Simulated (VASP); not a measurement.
# ZrP2 (P-3m1) in VASP: relaxation of cell and atoms with PBE

Aim: the relaxation of cell and atoms of ZrP2 with PBE.

Everything below comes from runs of VASP 6.6.1. Logs are shortened: lines on timing, memory, paths and dates and some standing lists are left out, and cuts for length are marked.

## Step 1: The cell of the first run

The structure is trigonal, space group P-3m1 (No. 164). Conventional cell: a = 3.200 Å, b = 3.200 Å, c = 5.656 Å, α = 90.00°, β = 90.00°, γ = 120.00°. Zr (site symmetry -3m) has 6 P at 2.77 Å and 6 Zr at 3.20 Å within 3.6 Å. P (site symmetry 3m) has 9 P at 2.40 to 3.20 Å and 3 Zr at 2.77 Å within 3.3 Å.

## Step 2: Relaxation of cell and atoms, PBE

INCAR reads:

```
SYSTEM = ZrP2
PREC     = Accurate       ! precision mode
ENCUT    = 500            ! plane-wave cutoff, eV
EDIFF    = 1E-7           ! SCF threshold, eV
ISMEAR   = 1              ! smearing method
SIGMA    = 0.1            ! smearing width, eV
LREAL    = .False.        ! projectors in reciprocal space
LASPH    = .True.         ! aspherical terms in the spheres
NELM     = 120            ! most SCF steps
ALGO     = Normal         ! electronic algorithm
ISIF     = 3              ! what is computed and relaxed
LWAVE    = .False.        ! write WAVECAR
LCHARG   = .False.        ! write CHGCAR
GGA      = PE             ! functional
IBRION   = 2              ! ionic algorithm
NSW      = 100            ! ionic steps
EDIFFG   = -0.001         ! ionic threshold
GGA_COMPAT= .False.      
NELMIN   = 4
```

KPOINTS reads:

```
regular mesh
0
Gamma
  18 18 8
  0 0 0
```

POSCAR reads:

```
ZrP2
1.0
    3.2004274255      0.0000000000      0.0000000000
   -1.6002137127      2.7716514534      0.0000000000
    0.0000000000      0.0000000000      5.6561695235
Zr P
1 2
Direct
    0.0000000000      0.0000000000      0.0000000000
    0.3333333333      0.6666666667      0.3644235476
    0.6666666667      0.3333333333      0.6355764524
```

Potentials or basis: VASP PAW PBE potentials, release 64 (Zr_sv, P).

Command:

```bash
cat potpaw_PBE.64/Zr_sv/POTCAR potpaw_PBE.64/P/POTCAR > POTCAR
mpirun -np 1 vasp_std > vasp.out
```

OUTCAR:

```text
SYSTEM = ZrP2
   PREC = Accurate
   ENCUT = 500
   EDIFF = 1E-7
   ISMEAR = 1
   LREAL = .False.
   LASPH = .True.
   NELM = 120
   ISIF = 3
   GGA = PE
   IBRION = 2
   NSW = 100
   EDIFFG = -0.001
   NELMIN = 4

 ion  position               nearest neighbor table
   1  0.000  0.000  0.000-   2 2.77   3 2.77   2 2.77   3 2.77   3 2.77   2 2.77
   2  0.333  0.667  0.364-   3 2.40   3 2.40   3 2.40   1 2.77   1 2.77   1 2.77
   3  0.667  0.333  0.636-   2 2.40   2 2.40   2 2.40   1 2.77   1 2.77   1 2.77

  LATTYP: Found a hexagonal cell.
 ALAT       =     3.2004274255
 C/A-ratio  =     1.7673169147

  Lattice vectors:

 A1 = (   3.2004274255,   0.0000000000,   0.0000000000)
 A2 = (  -1.6002137127,   2.7716514534,   0.0000000000)
 A3 = (   0.0000000000,   0.0000000000,   5.6561695235)

Analysis of symmetry for initial positions (statically):
=====================================================================
 Subroutine PRICEL returns:
 Original cell was already a primitive cell.

 Routine SETGRP: Setting up the symmetry group for a
 hexagonal supercell.

 Subroutine GETGRP returns: Found 12 space group operations
 (whereof 12 operations were pure point group operations)
 out of a pool of 24 trial point group operations.

The static configuration has the point symmetry D_3d.

Analysis of symmetry for dynamics (positions and initial velocities):
=====================================================================
 Subroutine PRICEL returns:
 Original cell was already a primitive cell.

 Routine SETGRP: Setting up the symmetry group for a
 hexagonal supercell.

 Subroutine GETGRP returns: Found 12 space group operations
 (whereof 12 operations were pure point group operations)
 out of a pool of 24 trial point group operations.

The dynamic configuration has the point symmetry D_3d.

 Subroutine INISYM returns: Found 12 space group operations
 (whereof 12 operations are pure point group operations),
 and found     1 'primitive' translations

----------------------------------------------------------------------------------------

                                     Primitive cell

  volume of cell :      50.1729

  direct lattice vectors                    reciprocal lattice vectors
     3.200427426  0.000000000  0.000000000     0.312458265  0.180397863  0.000000000
    -1.600213713  2.771651453  0.000000000     0.000000000  0.360795727  0.000000000
     0.000000000  0.000000000  5.656169524     0.000000000  0.000000000  0.176798096

[... 107 lines left out ...]
  Fermi-wavevector in a.u.,A,eV,Ry     =   1.243730  2.350309 21.046361  1.546864
  Thomas-Fermi vector in A             =   2.378028
   LORBIT       =      0    0 simple, 1 ext, 2 COOP (PROOUT), +10 PAW based schemes
   GGA     = PE    functional components
   LHFCALC =     F    Hartree Fock is set to
   AEXX    =    0.0000 exact exchange contribution
   IVDW    =     0    specifies the selected vdW correction
   LEPSILON=     F    determine dielectric tensor
   LRPA    =     F    only Hartree local field effects (RPA)
 conjugate gradient relaxation of ions
 non-spin polarized calculation
 Methfessel and Paxton  Order N= 1 SIGMA  =   0.10
  energy-cutoff  :      500.00
  volume of cell :       50.17
 maximum number of plane-waves:      1288
   NGX = 11   NGY = 11   NGZ = 21

--------------------------------------- Ionic step        1  -------------------------------------------

 number of electron      22.0000002 magnetization

 Free energy of the ion-electron system (eV)
  ---------------------------------------------------
  ext. energy  EPLUGINS =         0.00000000
  ---------------------------------------------------
  free energy    TOTEN  =       -20.26867110 eV

  energy without entropy =      -20.26834128  energy(sigma->0) =      -20.26856116

------------------------ aborting loop because EDIFF is reached ----------------------------------------

  FORCE on cell =-STRESS in cart. coord.  units (eV):
  Direction    XX          YY          ZZ          XY          YZ          ZX
  --------------------------------------------------------------------------------------
  -------------------------------------------------------------------------------------
  Total       -0.1330931     -0.1330931      0.3122101     -0.0000000      0.0000000     -0.0000000
  in kB       -4.2500799     -4.2500799      9.9698464     -0.0000000      0.0000000     -0.0000000
  external PRESSURE =       0.4898955 kB  Pullay stress =       0.0000000 kB
[... 283 lines left out ...]
--------------------------------------- Ionic step        9  -------------------------------------------

 number of electron      22.0000001 magnetization

 Free energy of the ion-electron system (eV)
  ---------------------------------------------------
  ext. energy  EPLUGINS =         0.00000000
  ---------------------------------------------------
  free energy    TOTEN  =       -20.27152571 eV

  energy without entropy =      -20.27180497  energy(sigma->0) =      -20.27161880

 E-fermi :   9.5373     XC(G=0): -11.4378

 val. band max:        9.5334380653   @ k =   0.2778   0.2778   0.5000
 cond. band min:       9.5401755956   @ k =   0.1111   0.1111   0.3750
 fundamental gap:      0.0067375303
 Fermi energy:         9.5373030756

 k-point     1 :       0.0000    0.0000    0.0000
  band No.  band energies     occupation
      1     -38.8820      2.00000
      2     -17.0759      2.00000
      3     -16.5258      2.00000
      4     -16.5258      2.00000
      5      -5.3277      2.00000
      6       0.6957      2.00000
      7       3.9624      2.00000
      8       9.1155      2.00000
      9       9.1155      2.00000
     10       9.1234      2.00000
     11      11.5509      0.00000
     12      11.5509      0.00000
     13      12.5882      0.00000
     14      12.5882      0.00000
[... 401 lines left out ...]
      2     -17.2809      2.00000
      3     -16.9142      2.00000
      4     -16.7659      2.00000
      5      -2.0365      2.00000
      6       0.0797      2.00000
      7       3.2595      2.00000
      8       5.7060      2.00000
      9       6.0972      2.00000
     10       7.7369      2.00000
     11       9.0173      2.00000
     12       9.7976     -0.00144
     13      10.8243     -0.00000
     14      13.0312      0.00000
     15      14.3045      0.00000

 [... further k-points ...]

------------------------ aborting loop because EDIFF is reached ----------------------------------------

  FORCE on cell =-STRESS in cart. coord.  units (eV):
  Direction    XX          YY          ZZ          XY          YZ          ZX
  --------------------------------------------------------------------------------------
  -------------------------------------------------------------------------------------
  Total       -0.0023771     -0.0023771      0.0022244     -0.0000000     -0.0000000     -0.0000000
  in kB       -0.0760737     -0.0760737      0.0711883     -0.0000000     -0.0000000     -0.0000000
  external PRESSURE =      -0.0269864 kB  Pullay stress =       0.0000000 kB
[... 18 lines left out ...]
  FREE ENERGIE OF THE ION-ELECTRON SYSTEM (eV)
  ---------------------------------------------------
  free  energy   TOTEN  =       -20.2715257150 eV

  energy  without entropy=      -20.2718049749  energy(sigma->0) =      -20.27161880

 reached required accuracy - stopping structural energy minimisation
```

OSZICAR:

```text
N       E                     dE             d eps       ncg     rms          rms(c)
DAV:   1     0.133072301307E+03    0.13307E+03   -0.11231E+04  7980   0.135E+03
DAV:   2    -0.140010776194E+02   -0.14707E+03   -0.14499E+03 10095   0.310E+02
[... 77 lines left out ...]
   8 F= -.20271526E+02 E0= -.20271619E+02  d E =-.131718E-03
       N       E                     dE             d eps       ncg     rms          rms(c)
DAV:   1    -0.202715275736E+02   -0.16781E-05   -0.63621E-05  9912   0.750E-02    0.125E-02
DAV:   2    -0.202715260039E+02    0.15697E-05   -0.70353E-06 10283   0.231E-02    0.426E-03
DAV:   3    -0.202715256211E+02    0.38282E-06   -0.12217E-06 11618   0.702E-03    0.164E-03
DAV:   4    -0.202715257150E+02   -0.93911E-07   -0.14212E-07  5325   0.287E-03
   9 F= -.20271526E+02 E0= -.20271619E+02  d E =0.146573E-06
```

Run time: 9.9 min. Hardware: 1 thread of Oxide Virtual Turin-like, shared host; peak memory 0.28 GiB.

What came out:

```yaml
Free_energy: -20.2715 eV
Relaxed_volume: 16.69 Å³/atom
Relaxed_cell: a = 3.188 Å, b = 3.188 Å, c = 5.688 Å, α = 90.00°, β = 90.00°, γ = 120.00°
Space_group_after_relaxing_to_0.1_Å: P-3m1 (No. 164)
Energy_gained_by_relaxing: 1.0 meV/atom
Ionic_steps: 9
Pressure_after_relaxing: 0.0 GPa
Band_gap_on_the_k_mesh: zero (bands 11 and 12 overlap by 2.74 eV)
```

The path:
```tsv
step	energy change (eV)	largest force (eV/Å)	pressure (GPa)	volume (Å³)
1	0.0000	0.0949	0.05	50.17
2	-0.0019	0.0843	-0.27	50.21
3	-0.0021	0.0804	-0.38	50.22
4	-0.0027	0.0158	0.28	49.94
5	-0.0027	0.0277	0.16	49.99
6	-0.0029	0.0007	-0.02	50.07
7	-0.0029	0.0010	-0.01	50.07
8	-0.0029	0.0005	-0.01	50.07
9	-0.0029	0.0004	0.00	50.06
```

Final structure:
```cif
data_structure
_symmetry_space_group_name_H-M 'P 1'
_symmetry_Int_Tables_number 1
_cell_length_a 3.1878
_cell_length_b 3.1878
_cell_length_c 5.6884
_cell_angle_alpha 90.000
_cell_angle_beta 90.000
_cell_angle_gamma 120.000
_cell_volume 50.06
loop_
_atom_site_label
_atom_site_type_symbol
_atom_site_fract_x
_atom_site_fract_y
_atom_site_fract_z
_atom_site_occupancy
Zr1 Zr 0.00000 0.00000 0.00000 1
P1 P 0.33333 0.66667 0.36687 1
P2 P 0.66667 0.33333 0.63313 1
```

Levels at points of the mesh, in eV from the Fermi level:
```
           k point  band 9  band 10  band 11  band 12  band 13  band 14
(0.00, 0.00, 0.00)   -0.42    -0.41     2.01     2.01     3.05     3.05
(0.50, 0.00, 0.00)   -2.17    -2.14    -0.39     0.02     0.41     3.32
(0.00, 0.00, 0.50)    0.26     0.26     0.55     0.55     2.27     2.27
(0.50, 0.00, 0.50)   -2.53    -2.27    -0.97     1.39     2.79     3.05
```
